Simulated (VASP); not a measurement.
Calculation: vdW-DF2, VASP's PBE PAW potentials (set 64) (plane waves; VASP).

The input files of a VASP run:

**POSCAR**
```
BN
1
    1.2884430685    -2.2316490845     0.0000000000
    1.2884430685     2.2316490845     0.0000000000
    0.0000000000     0.0000000000     4.2640343183
B N
2 2
Direct
  0.6666670000   0.3333330000   0.5000744147
  0.3333330000   0.6666670000   0.0000744147
  0.6666670000   0.3333330000   0.8749255853
  0.3333330000   0.6666670000   0.3749255853
```

### KPOINTS
```
Automatic mesh
0
Gamma
11 11 6
```

### INCAR
```
SYSTEM = BN
PREC = Accurate
ENCUT = 520
EDIFF = 1E-7
NELM = 100
ALGO = Normal
LREAL = .FALSE.
LASPH = .TRUE.
ISMEAR = -5
GGA = ML
ZAB_VDW = -1.8867
LUSE_VDW = .TRUE.
AGGAC = 0.0
LWAVE = .FALSE.
LCHARG = .TRUE.
LORBIT = 11
NEDOS = 601
ISIF = 2
LEFG = .TRUE.
```

POTCAR, in this order: B N (PBE.64 set). Program: vasp_std.

The run wrote:

### OUTCAR
```
 ion  position               nearest neighbor table
   1  0.667  0.333  0.500-   4 1.58   4 1.58   4 1.58   3 1.60
   2  0.333  0.667  0.000-   3 1.58   3 1.58   3 1.58   4 1.60
   3  0.667  0.333  0.875-   2 1.58   2 1.58   2 1.58   1 1.60
   4  0.333  0.667  0.375-   1 1.58   1 1.58   1 1.58   2 1.60
  LATTYP: Found a hexagonal cell.
 ALAT       =     2.5768863338
 C/A-ratio  =     1.6547234787
 Subroutine PRICEL returns:
 Original cell was already a primitive cell.
 Subroutine GETGRP returns: Found 12 space group operations
The static configuration has the point symmetry C_3v.
 The point group associated with its full space group is C_6v.
The dynamic configuration has the point symmetry C_3v.
 Subroutine INISYM returns: Found 12 space group operations
 Subroutine IBZKPT returns following result:
 Found     64 irreducible k-points:

 Following reciprocal coordinates:
            Coordinates               Weight
  0.000000  0.000000  0.000000      1.000000
  0.090909  0.000000  0.000000      6.000000
  0.181818  0.000000  0.000000      6.000000
  0.272727  0.000000  0.000000      6.000000
  0.363636 -0.000000  0.000000      6.000000
  0.454545  0.000000  0.000000      6.000000
  0.090909  0.090909  0.000000      6.000000
  0.181818  0.090909  0.000000     12.000000
  0.272727  0.090909  0.000000     12.000000
  0.363636  0.090909  0.000000     12.000000
  0.454545  0.090909  0.000000      6.000000
  0.181818  0.181818  0.000000      6.000000
  0.272727  0.181818  0.000000     12.000000
  0.363636  0.181818  0.000000     12.000000
  0.272727  0.272727  0.000000      6.000000
  0.363636  0.272727  0.000000      6.000000
  0.000000  0.000000  0.166667      2.000000
  0.090909  0.000000  0.166667     12.000000
  0.181818  0.000000  0.166667     12.000000
  0.272727  0.000000  0.166667     12.000000
  0.363636 -0.000000  0.166667     12.000000
  0.454545  0.000000  0.166667     12.000000
  0.090909  0.090909  0.166667     12.000000
  0.181818  0.090909  0.166667     24.000000
  0.272727  0.090909  0.166667     24.000000
  0.363636  0.090909  0.166667     24.000000
  0.454545  0.090909  0.166667     12.000000
  0.181818  0.181818  0.166667     12.000000
  0.272727  0.181818  0.166667     24.000000
  0.363636  0.181818  0.166667     24.000000
  0.272727  0.272727  0.166667     12.000000
  0.363636  0.272727  0.166667     12.000000
  0.000000  0.000000  0.333333      2.000000
  0.090909  0.000000  0.333333     12.000000
  0.181818  0.000000  0.333333     12.000000
  0.272727  0.000000  0.333333     12.000000
  0.363636 -0.000000  0.333333     12.000000
  0.454545  0.000000  0.333333     12.000000
  0.090909  0.090909  0.333333     12.000000
  0.181818  0.090909  0.333333     24.000000
   k-points           NKPTS =     64   k-points in BZ     NKDIM =     64   number of bands    NBANDS=     12
   number of dos      NEDOS =    601   number of ions     NIONS =      4
   total plane-waves  NPLWV =  12800
   dimension x,y,z NGX =    20 NGY =   20 NGZ =   32
   dimension x,y,z NGXF=    40 NGYF=   40 NGZF=   64
   ions per type =               2   2
   PREC   = accura    normal or accurate (medium, high low for compatibility)
   ISTART =      0    job   : 0-new  1-cont  2-samecut
   ICHARG =      2    charge: 1-file 2-atom 10-const
   ISPIN  =      1    spin polarized calculation?
   LNONCOLLINEAR =      F non collinear calculations
   LSORBIT =      F    spin-orbit coupling
   INIWAV =      1    electr: 0-lowe 1-rand  2-diag
   ENCUT  =  520.0 eV  38.22 Ry    6.18 a.u.   4.79  4.79  7.93*2*pi/ulx,y,z
   NELM   =    100;   NELMIN=  2; NELMDL= -5     # of ELM steps
...
```

OSZICAR:
```
       N       E                     dE             d eps       ncg     rms          rms(c)
DAV:   1     0.552375893883E+02    0.55238E+02   -0.88047E+03  1544   0.130E+03
DAV:   2    -0.288502795199E+02   -0.84088E+02   -0.79758E+02  2224   0.270E+02
DAV:   3    -0.313910384937E+02   -0.25408E+01   -0.25311E+01  2044   0.480E+01
DAV:   4    -0.314069992145E+02   -0.15961E-01   -0.15952E-01  1940   0.389E+00
DAV:   5    -0.314072001718E+02   -0.20096E-03   -0.20090E-03  2004   0.422E-01    0.105E+01
DAV:   6    -0.291346389335E+02    0.22726E+01   -0.78571E+00  1944   0.234E+01    0.442E+00
DAV:   7    -0.290507548180E+02    0.83884E-01   -0.28706E-01  1816   0.559E+00    0.282E+00
DAV:   8    -0.290191879718E+02    0.31567E-01   -0.19410E-01  1692   0.426E+00    0.300E-01
DAV:   9    -0.290170580700E+02    0.21299E-02   -0.45713E-03  1952   0.737E-01    0.196E-01
DAV:  10    -0.290175321252E+02   -0.47406E-03   -0.88850E-04  1788   0.391E-01    0.381E-02
DAV:  11    -0.290175238593E+02    0.82659E-05   -0.10823E-04  1972   0.895E-02    0.146E-02
DAV:  12    -0.290175278987E+02   -0.40394E-05   -0.12311E-05  1816   0.459E-02    0.414E-03
DAV:  13    -0.290175276372E+02    0.26144E-06   -0.20985E-07  1624   0.449E-03    0.142E-03
DAV:  14    -0.290175276640E+02   -0.26739E-07   -0.32008E-08  1208   0.232E-03
   1 F= -.29017528E+02 E0= -.29017528E+02  d E =0.000000E+00
```

File OUTCAR:
```
------------------------ aborting loop because EDIFF is reached ----------------------------------------
  FORCE on cell =-STRESS in cart. coord.  units (eV):
  Direction    XX          YY          ZZ          XY          YZ          ZX
  --------------------------------------------------------------------------------------
  Total        0.0179263      0.0179263      0.0292488      0.0000000      0.0000000      0.0000000
  in kB        1.1712758      1.1712761      1.9110682      0.0000000      0.0000000      0.0000000
  external PRESSURE =       1.4178734 kB  Pullay stress =       0.0000000 kB
  volume of cell :       24.52
      direct lattice vectors                 reciprocal lattice vectors
     1.288443068 -2.231649084  0.000000000     0.388065264 -0.224049562  0.000000000
     1.288443068  2.231649084  0.000000000     0.388065264  0.224049562  0.000000000
     0.000000000  0.000000000  4.264034318     0.000000000  0.000000000  0.234519688
  FREE ENERGIE OF THE ION-ELECTRON SYSTEM (eV)
  ---------------------------------------------------
  free  energy   TOTEN  =       -29.0175276640 eV

  energy  without entropy=      -29.0175276640  energy(sigma->0) =      -29.01752766

 total charge

# of ion       s       p       d       tot
------------------------------------------
    1        0.657   1.311   0.000   1.968
    2        0.657   1.311   0.000   1.968
    3        1.218   2.765   0.000   3.983
    4        1.218   2.765   0.000   3.983
--------------------------------------------------
tot          3.750   8.153   0.000  11.903

 Electric field gradients after diagonalization (V/A^2)
 (convention: |V_zz| > |V_xx| > |V_yy|)
----------------------------------------------------------------------
 ion       V_xx      V_yy      V_zz     asymmetry (V_yy - V_xx)/ V_zz
----------------------------------------------------------------------
   1      -0.615    -0.615     1.230       0.000
   2      -0.615    -0.615     1.230       0.000
   3      -2.176    -2.174     4.350       0.001
   4      -2.176    -2.174     4.350       0.001
```
(Selected blocks of OUTCAR.)

### OUTCAR
```
 val. band max:        6.9682012495   @ k =   0.0000   0.0000   0.0000

 cond. band min:      12.9750454662   @ k =   0.3636   0.2727   0.0000


 Fermi energy:         7.0053128484

 k-point     1 :       0.0000    0.0000    0.0000
  band No.  band energies     occupation
      1     -12.6764      2.00000
      2      -8.8257      2.00000
      3      -3.2156      2.00000
      4       4.9810      2.00000
      5       4.9811      2.00000
      6       6.7389      2.00000
      7       6.9681      2.00000
      8       6.9682      2.00000
      9      15.3658      0.00000
     10      15.3658      0.00000
     11      15.5364      0.00000
     12      16.4531      0.00000

 k-point     2 :       0.0909    0.0000    0.0000
  band No.  band energies     occupation
      1     -12.5051      2.00000
      2      -8.6967      2.00000
      3      -3.0464      2.00000
      4       4.2260      2.00000
      5       4.6777      2.00000
      6       6.3300      2.00000
      7       6.5737      2.00000
      8       6.7896      2.00000
      9      15.1350      0.00000
     10      15.7001      0.00000
     11      15.8035      0.00000
     12      16.9944      0.00000

 k-point     3 :       0.1818    0.0000    0.0000
  band No.  band energies     occupation
      1     -11.9987      2.00000
      2      -8.3328      2.00000
      3      -2.5478      2.00000
      4       2.4570      2.00000
      5       3.9842      2.00000
      6       4.7929      2.00000
      7       6.0788      2.00000
      8       6.3181      2.00000
      9      14.7686      0.00000
     10      16.2081      0.00000
     11      16.4668      0.00000
     12      17.8223      0.00000

 k-point     4 :       0.2727    0.0000    0.0000
  band No.  band energies     occupation
      1     -11.1850      2.00000
      2      -7.8269      2.00000
      3      -1.7522      2.00000
      4       0.4496      2.00000
      5       2.9384      2.00000
      6       3.2422      2.00000
...
```

The compound is BN in the wurtzite structure, a metastable high-pressure form. It was relaxed first. Its conduction band minimum lies at K (1/3, 1/3, 0), which the 11 × 11 × 6 mesh misses, so the band minimum printed here is only that of the mesh, and the gap read from it is too wide.
